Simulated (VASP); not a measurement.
VASP runs on MnAs (space group P6_3/mmc) share one base input (PBE GGA, plane waves, VASP's PBE PAW potentials (set 64)) and change the settings named in each case.

### KPOINTS
```
Automatic mesh
0
Gamma
5 5 3
0 0 0
```

POSCAR:
```
MnAs
3.720
  0.5000000000  -0.8660252688   0.0000000000
  0.5000000000   0.8660252688   0.0000000000
  0.0000000000   0.0000000000   1.5322580645
Mn As
2 2
Direct
  0.0000000000   0.0000000000   0.5000000000
  0.0000000000   0.0000000000   0.0000000000
  0.3333330000   0.6666670000   0.2500000000
  0.6666670000   0.3333330000   0.7500000000
```

**INCAR**
```
! general
SYSTEM =MnAs
PREC   =Accurate
ENCUT  =300
LREAL  =.FALSE.
LASPH  =.TRUE.

! electronic loop
EDIFF  =1E-6
NELM   =100
ALGO   =Normal
LMAXMIX=4

! smearing
ISMEAR =0
SIGMA  =0.05

! functional
GGA    =PE

! spin
ISPIN  =2
MAGMOM =3.5 3.5 0.0 0.0

! ions
ISIF   =2

! output
LWAVE  =.FALSE.
LCHARG =.FALSE.
LORBIT =11
```

POTCAR, in this order: Mn_pv As (PBE.64 set). Program: vasp_std.

Problem. The input is changed, and against the base run the pressure rises by 0.10 GPa; the largest force is nearly the same. Name the change that produced these shifts.
A. KPOINTS 3×3×2 Γ-centred mesh
B. GGA removed, POTCAR Mn_pv As (LDA.64 set)
C. GGA_COMPAT = .FALSE., ISPIN removed, ISYM = 0, LNONCOLLINEAR = .TRUE., LSORBIT = .TRUE., MAGMOM = 0.0 0.0 3.5 0.0 0.0 3.5 0.0 0.0 0.0 0.0 0.0 0.0, program vasp_ncl

Solution. C, GGA_COMPAT = .FALSE., ISPIN removed, ISYM = 0, LNONCOLLINEAR = .TRUE., LSORBIT = .TRUE., MAGMOM = 0.0 0.0 3.5 0.0 0.0 3.5 0.0 0.0 0.0 0.0 0.0 0.0, program vasp_ncl

The 3×3×2 mesh moves the pressure far more than this change does, so the small shift is that of the 5×5×3 mesh and may differ on a denser one. At this cut-off the stress carries a Pulay error, which pulls relaxed volumes low. The moments were started parallel, and other spin orders were not tried in this run.

The structure is a typed MnAs crystal (P6_3/mmc). The cell was not relaxed at this level.
